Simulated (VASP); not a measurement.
# CaBrCl in VASP: notebook

The runs below take CaBrCl through relaxation of the atoms, single point, with PBE+D3(BJ).

Program: VASP 6.6.1. These are calculated values, not measurements. Logs are shortened: lines on timing, memory, paths and dates and some standing lists are left out, and cuts for length are marked.

## 1. The slab as given

The cell holds a slab with vacuum, 3 atoms: a = 4.139 Å, b = 4.139 Å, c = 32.000 Å, α = 90.00°, β = 90.00°, γ = 120.00°.

The cell was built by a generator and needn't be a form met in nature.

## 2. Relaxation of the atoms, PBE+D3(BJ) (biaxial strain +0.040, atoms relaxed)

Contents of INCAR:

```
SYSTEM = CaBrCl
  ALGO = Normal
  DIPOL = 0.5 0.5 0.500
  EDIFF = 1E-6
  EDIFFG = -0.01
  ENCUT = 520
  GGA = PE
  IBRION = 2
  IDIPOL = 3
  ISIF = 2
  ISMEAR = 0
  IVDW = 12
  LASPH = .TRUE.
  LCHARG = .FALSE.
  LDIPOL = .TRUE.
  LREAL = .FALSE.
  LWAVE = .FALSE.
  NELM = 100
  NSW = 60
  PREC = Accurate
  SIGMA = 0.02
```

Contents of KPOINTS:

```
k-points
0
G
  6 6 1
  0 0 0
```

Contents of POSCAR:

```
CaBrCl
1.0
    4.3040971481      0.0000000000      0.0000000000
   -2.1520485740      3.7274574706      0.0000000000
    0.0000000000      0.0000000000     32.0000000000
Ca Cl Br
1 1 1
Direct
    0.0000000000      0.0000000000      0.5025777488
    0.3333333333      0.6666666667      0.5456114412
    0.6666666667      0.3333333333      0.4518108100
```

Potentials or basis: VASP PAW PBE potentials, release 64 (Ca_sv, Cl, Br).

Started as:

```bash
$ cat potpaw_PBE.64/Ca_sv/POTCAR potpaw_PBE.64/Cl/POTCAR potpaw_PBE.64/Br/POTCAR > POTCAR
$ mpirun -np 1 vasp_std > vasp.out
```

OUTCAR:

```text
SYSTEM = CaBrCl
   EDIFF = 1E-6
   EDIFFG = -0.01
   ENCUT = 520
   GGA = PE
   IBRION = 2
   ISIF = 2
   ISMEAR = 0
   IVDW = 12
   LASPH = .TRUE.
   LREAL = .FALSE.
   NELM = 100
   NSW = 60
   PREC = Accurate
 IVDW          = 12

 ion  position               nearest neighbor table
   1  0.000  0.000  0.503-   2 2.84   2 2.84   2 2.84   3 2.97   3 2.97   3 2.97
   2  0.333  0.667  0.546-   1 2.84   1 2.84   1 2.84
   3  0.667  0.333  0.452-   1 2.97   1 2.97   1 2.97

  LATTYP: Found a hexagonal cell.
 ALAT       =     4.3040971481
 C/A-ratio  =     7.4347764232

  Lattice vectors:

 A1 = (   4.3040971481,   0.0000000000,   0.0000000000)
 A2 = (  -2.1520485740,   3.7274574706,   0.0000000000)
 A3 = (   0.0000000000,   0.0000000000,  32.0000000000)

Analysis of symmetry for initial positions (statically):
=====================================================================
 Subroutine PRICEL returns:
 Original cell was already a primitive cell.

 Routine SETGRP: Setting up the symmetry group for a
 hexagonal supercell.

 Subroutine GETGRP returns: Found  6 space group operations
 (whereof  6 operations were pure point group operations)
 out of a pool of 24 trial point group operations.

The static configuration has the point symmetry C_3v.

Analysis of symmetry for dynamics (positions and initial velocities):
=====================================================================
 Subroutine PRICEL returns:
 Original cell was already a primitive cell.

 Routine SETGRP: Setting up the symmetry group for a
 hexagonal supercell.

 Subroutine GETGRP returns: Found  6 space group operations
 (whereof  6 operations were pure point group operations)
 out of a pool of 24 trial point group operations.

The dynamic configuration has the point symmetry C_3v.

 Subroutine INISYM returns: Found  6 space group operations
 (whereof  6 operations are pure point group operations),
 and found     1 'primitive' translations

----------------------------------------------------------------------------------------

                                     Primitive cell

  volume of cell :     513.3869

  direct lattice vectors                    reciprocal lattice vectors
     4.304097148  0.000000000  0.000000000     0.232336763  0.134139693  0.000000000
    -2.152048574  3.727457471  0.000000000     0.000000000  0.268279386  0.000000000
     0.000000000  0.000000000 32.000000000     0.000000000  0.000000000  0.031250000

  length of vectors
     4.304097148  4.304097148 32.000000000     0.268279386  0.268279386  0.031250000

  position of ions in fractional coordinates (direct lattice)
     0.000000000  0.000000000  0.502577749
     0.333333333  0.666666667  0.545611441
     0.666666667  0.333333333  0.451810810

  ion indices of the primitive-cell ions
   primitive index   ion index
                 1           1
                 2           2
                 3           3

----------------------------------------------------------------------------------------

 KPOINTS: k-points

Automatic generation of k-mesh.
 Grid dimensions read from file:
 generate k-points for:    6    6    1

 Generating k-lattice:

  Cartesian coordinates                     Fractional coordinates (reciprocal lattice)
     0.038722794  0.022356615  0.000000000     0.166666667  0.000000000  0.000000000
     0.000000000  0.044713231  0.000000000     0.000000000  0.166666667  0.000000000
     0.000000000  0.000000000  0.031250000     0.000000000  0.000000000  1.000000000

  Length of vectors
     0.044713231  0.044713231  0.031250000

  Shift w.r.t. Gamma in fractional coordinates (k-lattice)
     0.000000000  0.000000000  0.000000000

 Subroutine IBZKPT returns following result:
 ===========================================

 Found      7 irreducible k-points:

 Following reciprocal coordinates:
            Coordinates               Weight
  0.000000  0.000000  0.000000      1.000000
  0.166667  0.000000  0.000000      6.000000
  0.333333 -0.000000  0.000000      6.000000
  0.500000  0.000000  0.000000      3.000000
  0.166667  0.166667  0.000000      6.000000
  0.333333  0.166667  0.000000     12.000000
  0.333333  0.333333  0.000000      2.000000
   k-points           NKPTS =      7   k-points in BZ     NKDIM =      7   number of bands    NBANDS=     16
   number of dos      NEDOS =    301   number of ions     NIONS =      3
   total plane-waves  NPLWV = 245760
   dimension x,y,z NGX =    32 NGY =   32 NGZ =  240
   dimension x,y,z NGXF=    64 NGYF=   64 NGZF=  480
   ions per type =               1   1   1
   NGX,Y,Z   is equivalent  to a cutoff of  12.36, 12.36, 12.47 a.u.
   NGXF,Y,Z  is equivalent  to a cutoff of  24.72, 24.72, 24.94 a.u.
 SYSTEM =  CaBrCl
   PREC   = accura    normal or accurate (medium, high low for compatibility)
   ISTART =      0    job   : 0-new  1-cont  2-samecut
   ICHARG =      2    charge: 1-file 2-atom 10-const
   ISPIN  =      1    spin polarized calculation?
   LNONCOLLINEAR =      F non collinear calculations
   LSORBIT =      F    spin-orbit coupling
   LASPH  =      T    aspherical Exc in radial PAW
   ENCUT  =  520.0 eV  38.22 Ry    6.18 a.u.   8.00  8.00 59.50*2*pi/ulx,y,z
   NELM   =    100;   NELMIN=  2; NELMDL= -5     # of ELM steps
   EDIFF  = 0.1E-05   stopping-criterion for ELM
   LREAL  =      F    real-space projection
   EDIFFG = -.1E-01   stopping-criterion for IOM
   NSW    =     60    number of steps for IOM
   IBRION =      2    ionic relax: 0-MD 1-quasi-New 2-CG
   NFREE  =      1    steps in history (QN), initial steepest desc. (CG)
   ISIF   =      2    stress and relaxation
   ISYM   =      2    0-nonsym 1-usesym 2-fastsym
   POTIM  = 0.5000    time-step for ionic-motion
   TEBEG  =    0.0;   TEEND  =   0.0 temperature during run
   PSTRESS=    0.0 pullay stress
   NELECT =      24.0000    total number of electrons
   NUPDOWN=      -1.0000    fix difference up-down
   EMIN   =  10.00;   EMAX   =-10.00  energy-range for DOS
   EFERMI =   0.00;   METHOD = LEGACY
   ISMEAR =     0;   SIGMA  =   0.02  broadening in eV -4-tet -1-fermi 0-gaus
   EFERMI_NEDOS =   21; number of points for ismear=-14 and -15
   IALGO  =     38    algorithm
   IMIX   =      4    mixing-type and parameters
     AMIX     =   0.40;   BMIX     =  1.00
     AMIX_MAG =   1.60;   BMIX_MAG =  1.00
  volume/ion in A,a.u.               =     171.13      1154.84
  Fermi-wavevector in a.u.,A,eV,Ry     =   0.589744  1.114455  4.732082  0.347798
  Thomas-Fermi vector in A             =   1.637517
   LORBIT       =      0    0 simple, 1 ext, 2 COOP (PROOUT), +10 PAW based schemes
   GGA     = PE    functional components
   LHFCALC =     F    Hartree Fock is set to
   AEXX    =    0.0000 exact exchange contribution
   IVDW    =    12    specifies the selected vdW correction
   LEPSILON=     F    determine dielectric tensor
   LRPA    =     F    only Hartree local field effects (RPA)
 conjugate gradient relaxation of ions
 non-spin polarized calculation
 Gauss-broadening in eV      SIGMA  =   0.02
  energy-cutoff  :      520.00
  volume of cell :      513.39
 maximum number of plane-waves:     13890
   NGX = 17   NGY = 17   NGZ =119

 dipolmoment           0.000000      0.000000      0.000001 electrons x Angstroem

--------------------------------------- Ionic step        1  -------------------------------------------

 number of electron      24.0000002 magnetization

 Free energy of the ion-electron system (eV)
  ---------------------------------------------------
  ext. energy  EPLUGINS =         0.00000000
  ---------------------------------------------------
  free energy    TOTEN  =       -12.05453649 eV

  energy without entropy =      -12.05453649  energy(sigma->0) =      -12.05453649

------------------------ aborting loop because EDIFF is reached ----------------------------------------

 Edisp (eV)   -0.44436

 E8    (eV) :    -0.2008

  FORCE on cell =-STRESS in cart. coord.  units (eV):
  Direction    XX          YY          ZZ          XY          YZ          ZX
  --------------------------------------------------------------------------------------
  -------------------------------------------------------------------------------------
  Total      -1.59111    -1.59111    -0.89229    -0.00000     0.00000     0.00000
  in kB      -4.96554    -4.96554    -2.78465    -0.00000     0.00000     0.00000
  external pressure =       -4.24 kB  Pullay stress =        0.00 kB
[... 24 lines left out ...]
--------------------------------------- Ionic step        2  -------------------------------------------

 number of electron      24.0000003 magnetization

------------------------ aborting loop because EDIFF is reached ----------------------------------------

 vacuum level on the upper side and lower side of the slab       (xc-potential included)        -0.331        -0.069

 Edisp (eV)   -0.44579

 E8    (eV) :    -0.2014

  FORCE on cell =-STRESS in cart. coord.  units (eV):
  Direction    XX          YY          ZZ          XY          YZ          ZX
  --------------------------------------------------------------------------------------
  -------------------------------------------------------------------------------------
  Total      -1.48245    -1.48245    -0.72036    -0.00000     0.00000    -0.00000
  in kB      -4.62644    -4.62644    -2.24809    -0.00000     0.00000    -0.00000
  external pressure =       -3.83 kB  Pullay stress =        0.00 kB
[... 186 lines left out ...]
  energy  without entropy=      -12.5214791046  energy(sigma->0) =      -12.52147910

--------------------------------------- Ionic step        7  -------------------------------------------

 number of electron      24.0000002 magnetization

 dipolmoment           0.000000      0.000000     -0.027825 electrons x Angstroem

 Free energy of the ion-electron system (eV)
  ---------------------------------------------------
  ext. energy  EPLUGINS =         0.00000000
  ---------------------------------------------------
  free energy    TOTEN  =       -12.06926509 eV

  energy without entropy =      -12.06926509  energy(sigma->0) =      -12.06926509

 E-fermi :  -6.1955     XC(G=0):  -1.7374

 val. band max:       -6.4171322210   @ k =   0.0000   0.0000   0.0000
 cond. band min:      -1.0479070243   @ k =   0.5000   0.0000   0.0000
 fundamental gap:      5.3692251966
 Fermi energy:        -6.1955326521

 k-point     1 :       0.0000    0.0000    0.0000
  band No.  band energies     occupation
      1     -45.0822      2.00000
      2     -26.1382      2.00000
      3     -26.0537      2.00000
      4     -26.0537      2.00000
      5     -19.3530      2.00000
      6     -18.6935      2.00000
[... 8 lines left out ...]
     15      -0.5272      0.00000
     16       0.0981      0.00000
[... 99 lines left out ...]
      2     -26.1119      2.00000
      3     -26.1113      2.00000
      4     -26.1033      2.00000
      5     -19.1781      2.00000
      6     -18.6168      2.00000
[... 8 lines left out ...]
     15       0.0776      0.00000
     16       0.8067      0.00000

------------------------ aborting loop because EDIFF is reached ----------------------------------------

 vacuum level on the upper side and lower side of the slab       (xc-potential included)        -0.281         0.070

 Edisp (eV)   -0.45230

 E8    (eV) :    -0.2044

  FORCE on cell =-STRESS in cart. coord.  units (eV):
  Direction    XX          YY          ZZ          XY          YZ          ZX
  --------------------------------------------------------------------------------------
  -------------------------------------------------------------------------------------
  Total      -1.00478    -1.00478    -0.00935    -0.00000     0.00000    -0.00000
  in kB      -3.13573    -3.13573    -0.02918    -0.00000     0.00000    -0.00000
  external pressure =       -2.10 kB  Pullay stress =        0.00 kB
[... 18 lines left out ...]
  FREE ENERGIE OF THE ION-ELECTRON SYSTEM (eV)
  ---------------------------------------------------
  free  energy   TOTEN  =       -12.5215675247 eV

  energy  without entropy=      -12.5215675247  energy(sigma->0) =      -12.52156752

 reached required accuracy - stopping structural energy minimisation

 vacuum level on the upper side and lower side of the slab         0.978         1.334
```

Run time: 14 min. Hardware: 1 thread of AMD EPYC 7R43 (Zen 3), shared host; peak memory 0.6 GiB.

Results:

- Free energy: -12.5216 eV
- Energy gained by relaxing: 7.6 meV/atom
- Ionic steps: 7
- Largest force after relaxing: 0.006 eV/Å
- Band gap on the k mesh: 5.37 eV, indirect (least direct gap 5.39 eV)
- Dispersion energy per atom: -0.151 eV

Forces on the atoms (eV/Å):
```
Ca   0.000  0.000  0.005
Cl   0.000  0.000  0.001
Br   0.000  0.000 -0.006
```

Step by step:
| step | energy change (eV) | largest force (eV/Å) | pressure (GPa) |
| --- | --- | --- | --- |
| 1 | 0.0000 | 0.2945 | -0.42 |
| 2 | -0.0074 | 0.2399 | -0.38 |
| 3 | -0.0208 | 0.0926 | -0.27 |
| 4 | -0.0071 | 0.2852 | -0.03 |
| 5 | -0.0226 | 0.0339 | -0.21 |
| 6 | -0.0226 | 0.0346 | -0.21 |
| 7 | -0.0227 | 0.0060 | -0.21 |

Final structure:
```
Ca Cl Br
1.0
     4.30410    0.00000    0.00000
    -2.15205    3.72746    0.00000
     0.00000    0.00000   32.00000
Ca Cl Br
1 1 1
Direct
  0.00000 0.00000 0.50259
  0.33333 0.66667 0.54316
  0.66667 0.33333 0.45425
```

Levels at points of the mesh, in eV from the valence-band top:
```tsv
k point	band 9	band 10	band 11	band 12	band 13	band 14	band 15	band 16
(0.00, 0.00, 0.00)	-1.23	-0.13	0.00	0.00	5.39	5.89	5.89	6.52
(0.50, 0.00, 0.00)	-1.19	-0.61	-0.36	-0.25	5.37	6.50	6.81	7.35
```

## 3. Single point, PBE+D3(BJ)

Contents of INCAR:

```
ALGO = Fast ; DIPOL = 0.5 0.5 0.500
EDIFF = 1E-6 ; ENCUT = 520
GGA = PE ; IDIPOL = 3
ISIF = 2 ; ISMEAR = 0
IVDW = 12 ; LASPH = T
LCHARG = T ; LDIPOL = T
LELF = T ; LREAL = F
LVACPOTAV = T ; LVHAR = T
LWAVE = F ; NBANDS = 19
NELM = 100 ; PREC = Accurate
SIGMA = 0.02
```

Contents of KPOINTS:

```
k-points
0
Gamma
  6 6 1
```

Contents of POSCAR:

```
CaBrCl
1.0
    4.1385557033      0.0000000000      0.0000000000
   -2.0692778517      3.5840943741      0.0000000000
    0.0000000000      0.0000000000     32.0000000000
Ca Cl Br
1 1 1
Direct
    0.0000000000      0.0000000000      0.5025777637
    0.3333333333      0.6666666667      0.5456114463
    0.6666666667      0.3333333333      0.4518107900
```

Potentials or basis: VASP PAW PBE potentials, release 64 (Ca_sv, Cl, Br).

Started as:

```bash
$ cat potpaw_PBE.64/Ca_sv/POTCAR potpaw_PBE.64/Cl/POTCAR potpaw_PBE.64/Br/POTCAR > POTCAR
$ mpirun -np 1 vasp_std > vasp.out
```

Wall time 98 s (1 thread of Intel Xeon Platinum 8488C (Sapphire Rapids), shared host); peak memory 0.59 GiB.

The run converged. Its results:

- Free energy: -12.5591 eV
- Largest force: 0.018 eV/Å
- Band gap on the k mesh: 5.13 eV, indirect (least direct gap 5.51 eV)
- Dispersion energy per atom: -0.162 eV
- Ionisation potential of the upper face: 7.49 eV

Forces on the atoms (eV/Å):
```
Ca   0.000  0.000 -0.002
Cl   0.000  0.000  0.018
Br   0.000  0.000 -0.017
```

Levels at points of the mesh, in eV from the valence-band top:
| k point | band 10 | band 11 | band 12 | band 13 | band 14 | band 15 |
| --- | --- | --- | --- | --- | --- | --- |
| (0.00, 0.00, 0.00) | -0.37 | 0.00 | 0.00 | 5.51 | 5.89 | 5.89 |
| (0.50, 0.00, 0.00) | -0.92 | -0.49 | -0.41 | 5.13 | 6.78 | 7.00 |

(Part 1 of 2 ends here.)
